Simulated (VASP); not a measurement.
VASP runs on SiNi3 (space group Pm-3m) share one base input (PBE GGA, plane waves, VASP's PBE PAW potentials (set 64)) and change the settings named in each case.

File POSCAR:
```
SiNi3
1
    3.5278190000     0.0000000000     0.0000000000
    0.0000000000     3.5278190000     0.0000000000
    0.0000000000     0.0000000000     3.5278190000
Si Ni
1 3
Direct
  0.0000000000   0.0000000000   0.0000000000
  0.0000000000   0.5000000000   0.5000000000
  0.5000000000   0.0000000000   0.5000000000
  0.5000000000   0.5000000000   0.0000000000
```

### INCAR
```
SYSTEM  =  SiNi3
PREC  =  Accurate; ENCUT  =  300; LREAL  =  F
LASPH  =  T
EDIFF  =  1E-6; NELM  =  100; ALGO  =  Normal
LMAXMIX  =  4
ISMEAR  =  0; SIGMA  =  0.05
GGA  =  PE
ISIF  =  2
LWAVE  =  F; LCHARG  =  F
```

KPOINTS:
```
Automatic mesh
0
Gamma
8 8 8
0 0 0
```

POTCAR, in this order: Si Ni (PBE.64 set). Program: vasp_std.

```tsv
change	E(σ→0) (eV/atom)	pressure (GPa)	−TS (eV)
base run	-5.9227	-3.95	-0.0023
EDIFF = 1E-09, ENCUT = 420, KPOINTS 11×11×11 Γ-centred mesh	-5.9179	…	…
EDIFF = 1E-03, ENCUT = 180, GGA removed, KPOINTS 1×1×1 Γ-centred mesh, POTCAR Si Ni (LDA.64 set)	-4.3175	-135.44	-0.1640
ENCUT = 240, GGA removed, ISMEAR = -1, SIGMA = 0.136, KPOINTS 6×6×6 Γ-centred mesh, POTCAR Si Ni (LDA.64 set)	-6.8859	…	…
EDIFF = 1E-04, ENCUT = 150, ISMEAR = -1, SIGMA = 0.272	-1.5260	-534.45	-0.5543
```

**Question.** Complete the blanks.

**Answer.** 
- EDIFF = 1E-09, ENCUT = 420, KPOINTS 11×11×11 Γ-centred mesh, pressure (GPa): -4.06
- EDIFF = 1E-09, ENCUT = 420, KPOINTS 11×11×11 Γ-centred mesh, −TS (eV): -0.0029
- ENCUT = 240, GGA removed, ISMEAR = -1, SIGMA = 0.136, KPOINTS 6×6×6 Γ-centred mesh, POTCAR Si Ni (LDA.64 set), pressure (GPa): -33.45
- ENCUT = 240, GGA removed, ISMEAR = -1, SIGMA = 0.136, KPOINTS 6×6×6 Γ-centred mesh, POTCAR Si Ni (LDA.64 set), −TS (eV): -0.1361

Energies of different potentials or functionals have different zeros.  At 150 to 240 eV the basis is too small: the pressures there carry large Pulay errors and aren't the crystal's real stress, and the energies aren't converged either. The 1×1×1 mesh is also far too coarse for this small metallic cell, so that row's energy, pressure and −TS are artefacts of the single k-point as well.

Left out are runs that ran out of time, are held back, or changed the cell or the kind of run, fixed moments of cells without a moment, rows past the twelfth, gaps on odd meshes, pressures of charged cells and columns that move by less than the noise.

The structure comes from a computed database's SiNi3 entry; how it stands against other phases isn't given here. The cell was not relaxed at this level, its lattice was scaled by up to 2.5 %. The run is not spin-polarised, so no magnetic state was tried.
